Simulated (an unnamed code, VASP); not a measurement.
## Cross-check of GeS2 (1T-GeS2 bilayer, AA) between VASP and the unnamed code

Wanted: the spread between two codes on one cell, functional and k mesh. Of the first pair: The structure shown is the start of the unnamed-code relaxation below; VASP solves that cell, so the two are compared at the walk's first step.

Calculated with the unnamed code; plane waves, with VASP 6.6.1 beside it; PBEsol with D3(BJ).

**1. The structure**

The cell holds 6 atoms: 4 S and 2 Ge. Cell: a = 3.450 Å, b = 3.450 Å, c = 44.178 Å, α = 90.0°, β = 90.0°, γ = 120.0°. Vacuum lies along c.

**2. The unnamed code: relaxation, PBEsol with D3(BJ)**

The unnamed code runs on its default PAW (the set named soft_2) files.

The two programs are compared at the cell with which this relaxation starts, whose forces are those of its first step.

input.yaml

```yaml
crystal:
  lattice:
    - [3.45, 0.0, 0.0]
    - [-1.725, 2.9877876431, 0.0]
    - [0.0, 0.0, 44.1777087641]
  atoms:
    - { symbol: S, position: [0.6666666667, 0.3333333333, 0.4255539847] }
    - { symbol: Ge, position: [0.0, 0.0, 0.4458001047] }
    - { symbol: S, position: [0.3333333333, 0.6666666667, 0.4660462246] }
    - { symbol: S, position: [0.6666666667, 0.3333333333, 0.5339537754] }
    - { symbol: Ge, position: [0.0, 0.0, 0.5541998953] }
    - { symbol: S, position: [0.3333333333, 0.6666666667, 0.5744460153] }
  periodic: [true, true, false]
kpoints:
  mp_grid: { grid: [12, 12, 1] }
hamiltonian:
  xc: pbesol
  dispersion: d3bj
scf:
  occupations: { method: fermi_dirac, width: 0.05 }
  convergence: { dr2_threshold: 1.0e-09 }
relax:
  f_tol: 0.004
  max_steps: 90
  cell: {}
output:
  write_potential: true
  write_density: true
  volumetric_format: npy
```

Started as:

```bash
dft run input.yaml --threads 4 --pin off --max-ram 6144MiB --backend cpu --events-out ev --progress --plain --runs-dir out
```

Numbers of over 12 decimals in the logs are rounded to 6 here.

What it wrote:

```text
Warning: relax.cell: scf.convergence.dr2_threshold = 1e-9 eV is looser than the 2.183243817e-10 eV advised for a relaxation that steers and ends on the stress (1e-10 eV for each atom of the cell: 6, times the square of relax.cell.stress_2d_tol = 0.05 N/m over 16.6 Å (the atoms' height at the walk's start and 5 Å past either face), 3.016e-2 GPa, over a crystal's default 0.05). What an SCF threshold leaves in a stress goes as its square root, and in the free energy as the threshold itself, and one threshold admits the most on a small cell: [figures from the program's tests cut] Set scf.convergence.dr2_threshold to 2.183243817e-10 eV or tighter. [rest of the remark cut]
Engine: dft, aarch64-unknown-linux-gnu
Pseudopotentials: kind: paw
Pseudopotential: S, paw, valence charge 6, recommended cutoff 420 eV (normal), S.paw
Pseudopotential: Ge, paw, valence charge 14, recommended cutoff 420 eV (normal), Ge.paw
Functional definition: PBEsol
  exchange = pbesol_x
  correlation = pbesol_c
Crystal: 6 atoms, lattice volume = 455.378 Å³
Basis set: ecut = 420 eV, 8847 PW (Γ), exchange–correlation on 48×48×600 points (8 copies of the dense FFT grid, shifted against one another)
Bands: 32, of which v1, the nominal top of the filled ones, is band 26 counted from 1 (25 counted from 0)
Symmetry: 12 space group operations
Space group: P-3m1 (ITA 164), of the structure as read, at distance tolerance 7.7e-5 Å
k-points: 19 of 144
Non-local potential: S, projectors of the file, l = 0: 2, l = 1: 2, l = 2: 2
Non-local potential: Ge, projectors of the file, l = 0: 2, l = 1: 2, l = 2: 3, l = 3: 1
PAW form: soft (Blöchl's): semilocal exchange-correlation on the pseudo side does not see the compensation charge
PAW frozen core: S, regenerated for the run's functional, and the local potential with it (the file was generated under x = pbe(κ = 0.804, μ = 0.219515), c = pbe(β = 0.066725))
PAW frozen core: Ge, regenerated for the run's functional, and the local potential with it (the file was generated under x = pbe(κ = 0.804, μ = 0.219515), c = pbe(β = 0.066725))
PAW one-centre angular grid: S, 110 points (default); XC on 64 Gauss nodes
PAW one-centre angular grid: Ge, 590 points (default); XC on 64 Gauss nodes
Initial density: superposition of atomic densities (neutral atoms: chi_scale 0, normalization atom), corrected by the library's trained network
Initial wavefunctions: pseudopotential atomic-orbital guess
Functional: x = pbesol(κ = 0.804, μ = 0.123457), c = pbesol(β = 0.046)
SCF iter   1: F=—  HF=-12043.612844 eV  |F-HF|=—  |Δ(HF+E_count)|=         —  Δρ=3.31e-3  dr2=8.19e-2  ethr=1.77e-3  ⟨swp⟩=16.2  Hψ=5017  notcnv=0
preconditioner: auto → Resta (q_TF=auto, 1.900 Å⁻¹)  ε∞=1.5  [insulator: Δε(μ)=0.719 eV  Ē_g=17.982 eV  σ=0.050 eV  W_gap=1.00  n_scr=26 (ndim 8)  ℏωp=12.5 eV  f_vac=0.764  D(μ)=0.00/eV (n_scr^D=0)  ε∞_Penn≈1.5  vacuum switching on, ρ_ref=2.3e-2 e/Å³]
SCF iter   2: F=—  HF=-12043.599433 eV  |F-HF|=—  |Δ(HF+E_count)|=   1.34e-2  Δρ=1.50e-3  dr2=5.02e-2  ethr=1.57e-4  ⟨swp⟩=4.9  Hψ=1569  notcnv=0  defer=19
SCF iter   3: F=—  HF=-12043.594399 eV  |F-HF|=—  |Δ(HF+E_count)|=   5.03e-3  Δρ=8.72e-4  dr2=1.21e-2  ethr=9.66e-5  ⟨swp⟩=3.8  Hψ=967  notcnv=0  defer=19
SCF iter   4: F=—  HF=-12043.593938 eV  |F-HF|=—  |Δ(HF+E_count)|=   4.61e-4  Δρ=4.35e-4  dr2=1.64e-3  ethr=2.32e-5  ⟨swp⟩=2.5  Hψ=839  notcnv=0  defer=19
SCF iter   5: F=—  HF=-12043.594337 eV  |F-HF|=—  |Δ(HF+E_count)|=   3.99e-4  Δρ=1.09e-4  dr2=4.69e-5  ethr=3.15e-6  ⟨swp⟩=3.6  Hψ=1206  notcnv=0  defer=19
SCF iter   6: F=—  HF=-12043.594371 eV  |F-HF|=—  |Δ(HF+E_count)|=   3.42e-5  Δρ=2.68e-5  dr2=4.38e-6  ethr=9.03e-8  ⟨swp⟩=3.2  Hψ=1321  notcnv=0  defer=19
SCF iter   7: F=—  HF=-12043.594253 eV  |F-HF|=—  |Δ(HF+E_count)|=   1.18e-4  Δρ=7.88e-6  dr2=2.66e-7  ethr=8.42e-9  ⟨swp⟩=3.0  Hψ=1338  notcnv=0  defer=19
SCF iter   8: F=—  HF=-12043.594253 eV  |F-HF|=—  |Δ(HF+E_count)|=   1.46e-7  Δρ=2.40e-6  dr2=2.15e-8  ethr=5.11e-10  ⟨swp⟩=3.6  Hψ=1353  notcnv=0  defer=19
SCF iter   9: F=—  HF=-12043.594253 eV  |F-HF|=—  |Δ(HF+E_count)|=   8.84e-9  Δρ=4.44e-7  dr2=1.02e-9  ethr=4.13e-11  ⟨swp⟩=2.5  Hψ=1182  notcnv=0  defer=19
SCF iter  10: F=-12043.594253 eV  HF=-12043.594253 eV  |F-HF|=3.42e-10  |Δ(HF+E_count)|=   4.99e-9  Δρ=1.03e-7  dr2=8.31e-11  ethr=1.92e-12  ⟨swp⟩=12.5  Hψ=5187  notcnv=0
SCF 1 converged in 10 iterations: F = -12043.594253 eV  dr2 = 8.31e-11
[...]
SCF iter   5: F=—  HF=-12049.489528 eV  |F-HF|=—  |Δ(HF+E_count)|=   1.07e-4  Δρ=4.95e-6  dr2=1.51e-7  ethr=1.87e-10  ⟨swp⟩=4.2  Hψ=1483  notcnv=0
SCF iter   6: F=—  HF=-12049.489528 eV  |F-HF|=—  |Δ(HF+E_count)|=   1.73e-8  Δρ=2.71e-6  dr2=2.55e-8  ethr=1.87e-10  ⟨swp⟩=3.4  Hψ=1245  notcnv=0
SCF iter   7: F=-12049.489528 eV  HF=-12049.489528 eV  |F-HF|=1.22e-10  |Δ(HF+E_count)|=   5.03e-9  Δρ=2.88e-7  dr2=3.23e-10  ethr=1.92e-12  ⟨swp⟩=10.3  Hψ=5176  notcnv=0
SCF 8 converged in 7 iterations: F = -12049.489528 eV  dr2 = 3.23e-10
relax step   8: F+E_penalty+E_count = -12049.48952810 eV  Δ(F+E_penalty+E_count) = -2.503e-5 eV  max|allowed force component| = 1.271e-3 eV/Å  Δτ_max = 0.0035 Å  P = +0.023 N/m  Ω = 435.582 Å³  energy of the carried Pulay correction = +9.818e-4 eV  fix = [c, alpha, beta]  reactions: c +0.000 N/m  (7 SCF iters, accepted)
Initial wavefunctions: pseudopotential atomic-orbital guess (no wavefunctions were taken with the density)
iter 1 solved again at ethr=4.66e-7 eV; its pass at ethr=3.10e-3 eV (dr2=2.42e-4 eV) is discarded
SCF iter   1: F=—  HF=-12049.489054 eV  |F-HF|=—  |Δ(HF+E_count)|=         —  Δρ=1.28e-5  dr2=1.58e-7  ethr=4.66e-7  ⟨swp⟩=5.7  Hψ=7102  notcnv=0
eigensolver tolerance schedule: the retry pair's looser diagonalisation over-reported the residual by 1528.78 of it (diagonalisation noise at 0.30 of the residual, at the tolerance the schedule requests for it); recorded, not acted on — ethr = c·dr2/N_el stays at c = 1.0e-1
SCF iter   2: F=—  HF=-12049.488909 eV  |F-HF|=—  |Δ(HF+E_count)|=   1.44e-4  Δρ=9.02e-6  dr2=1.25e-7  ethr=3.05e-10  ⟨swp⟩=4.1  Hψ=1793  notcnv=0
SCF iter   3: F=—  HF=-12049.488909 eV  |F-HF|=—  |Δ(HF+E_count)|=   7.38e-8  Δρ=2.21e-6  dr2=1.03e-8  ethr=2.39e-10  ⟨swp⟩=2.9  Hψ=1128  notcnv=0
SCF iter   4: F=—  HF=-12049.488909 eV  |F-HF|=—  |Δ(HF+E_count)|=   1.22e-9  Δρ=7.22e-7  dr2=1.39e-8  ethr=1.98e-11  ⟨swp⟩=3.0  Hψ=1329  notcnv=0
SCF iter   5: F=—  HF=-12049.488909 eV  |F-HF|=—  |Δ(HF+E_count)|=   1.37e-9  Δρ=4.39e-7  dr2=6.03e-9  ethr=1.98e-11  ⟨swp⟩=2.3  Hψ=865  notcnv=0
SCF iter   6: F=-12049.488909 eV  HF=-12049.488909 eV  |F-HF|=3.49e-10  |Δ(HF+E_count)|=  5.38e-10  Δρ=1.20e-7  dr2=1.84e-10  ethr=1.92e-12  ⟨swp⟩=12.8  Hψ=5136  notcnv=0
SCF 9 converged in 6 iterations: F = -12049.488909 eV  dr2 = 1.84e-10
relax step   9: F+E_penalty+E_count = -12049.48890929 eV  Δ(F+E_penalty+E_count) = +6.188e-4 eV  max|allowed force component| = 1.176e-3 eV/Å  Δτ_max = 0.0000 Å  P = +0.011 N/m  Ω = 435.582 Å³  fix = [c, alpha, beta]  reactions: c +0.000 N/m  stress off target by 1.14e-2 N/m on what of the cell is left free  SCF on the basis re-selected at this cell (its energy is not comparable with the rows above)  (6 SCF iters)
basis re-selected at this cell: Δ(F+E_penalty+E_count) = +6.188e-4 eV, ΔP = -0.011 N/m vs the last step (what re-selecting the basis moved, of the pressure what is left beyond the Pulay correction that the steps carried, after the strain that the cell walked since its last selection, with what the two solves' SCF thresholds leave and, on support functions, any second-order correction that the steps lacked; it is no m [...]
WARN: The output density's exchange-correlation potential varies sharply where the density is thin. Do not read a vacuum level from v_tot or v_xc, or from such a field of the output density. On a cell that repeats whose density bears no net charge and no dipole along the vacuum's axis use v_es (v_loc + v_h of the components); under efield.dipole_correction with no amplitude use v_es + v_field, which holds any externa [...]
SCF converged after 6 iterations
Free energy (F): -12049.488909 eV
Harris-Foulkes:  -12049.488909 eV  (|F-HF|=3.49e-10)
Internal energy: -12049.488738 eV  (E = F + TS)
E sigma→0 (E₀):  -12049.488823 eV
Entropy (-TS):   -0.000172 eV (-0.029 meV/atom)
Fermi energy:    -5.958364 eV
--- Per-component energies (eV) ---
  E_band       = -996.435571
  E_kinetic    = 651.971120
  E_local      = -195511.306427  (includes V_loc(G=0)·N_el)
  E_nonlocal   = 961.514110
  E_hartree    = 97018.325071
  E_xc         = -534.228555
  E_vxc        = -478.970438  (∫ρ·V_xc dr)
  E_paw        = -6300.906808  (= ΣΔE_a)
  E_vpaw       = -656.297105  (= ΣTr[D̂ρ^β])
  E_aug_tail   = 0.000696  (compensation charges beyond the density's cutoff)
  E_ewald      = 91664.420897
  E_disp       = -1.362512  (pairwise vdW)
  E_core_change = 2.083670  (= ΣΔE_core)
  E_smearing   = -0.000172  (= −TS)
  E_closure    = 0.000000  (closes the sum)
  Σ components = -12049.488909   (vs F -12049.488909, Δ=0.00e0)
--- Forces (eV/Å), atoms counted from 1 ---
  atom   1  S      0.00000000    -0.00000000    -0.00029313
  atom   2  Ge     0.00000000     0.00000000    -0.00069407
  atom   3  S      0.00000000     0.00000000    -0.00117584
  atom   4  S      0.00000000    -0.00000000     0.00117584
  atom   5  Ge     0.00000000    -0.00000000     0.00069407
  atom   6  S      0.00000000     0.00000000     0.00029313
  max |Σ_I F_I| component: 1.85e-17 eV/Å
--- 2D stress c σ (N/m, compression-positive) ---
        0.011422      -0.000000      -0.000000
        0.000000       0.011422      -0.000000
       -0.000000      -0.000000       0.000000
  P = ½ c Tr σ = 0.0114 N/m
--- Band table (eV; the first three rows and the last of 19) ---
  k-point 0: bands = [... 22 lower, -6.5723, -6.5723, -6.4868, -6.4868, -3.9801, -3.3440, -2.2949, -2.2489, ... 2 higher]
  k-point 1: bands = [... 22 lower, -6.8842, -6.7266, -6.4269, -6.3231, -3.5230, -3.2486, -1.8848, -1.8111, ... 2 higher]
  k-point 2: bands = [... 22 lower, -7.7510, -6.7567, -6.4330, -6.2770, -3.7206, -3.4099, -1.5935, -1.2554, ... 2 higher]
  k-point 18: bands = [... 22 lower, -7.8938, -7.8938, -7.0983, -7.0983, -4.7047, -3.8895, -0.7861, -0.7861, ... 2 higher]
  the weakly bound empty levels are not read free of the cell's end (no_gap_told)
--- Relaxed structure (8 steps of the walk, 8 accepted, 1 SCFs on fresh bases) ---
  F+E_penalty+E_count = -12049.48890929 eV   max|allowed force component| = 1.176e-3 eV/Å   (the final SCF, on the basis selected at the relaxed cell)
  cell:  # Å, volume = 435.5816 Å³
    - [3.374177, 0, 0]
    - [-1.687088, 2.922123, 0]
    - [0, 0, 44.1777087641]
  atoms:
    - { symbol: S, position: [0.666667, 0.333333, 0.406077] }
    - { symbol: Ge, position: [0, 0, 0.437589] }
    - { symbol: S, position: [0.333333, 0.666667, 0.469075] }
    - { symbol: S, position: [0.666667, 0.333333, 0.530925] }
    - { symbol: Ge, position: [0, 0, 0.562411] }
    - { symbol: S, position: [0.333333, 0.666667, 0.593923] }
```

Wall time 46 s (4 threads of Arm Neoverse V2, shared host); peak memory 0.95 GiB.

(Part 1 of 2 ends here.)

[Lines on the potential files, build, host, timing and source positions are cut from VASP's logs without a mark.]

[Logs are printed without paths, hosts, clocks, repeated set-up lines and the standing remarks that a program may print on its own settings, such as how far it seeks lower states.]

[Hosts, paths, dates, database ids (printed as entryN), source tags and the programs' standing remarks are cut or masked in the printed files.]

[VASP runs that did not converge can be left out without a line of their own.]
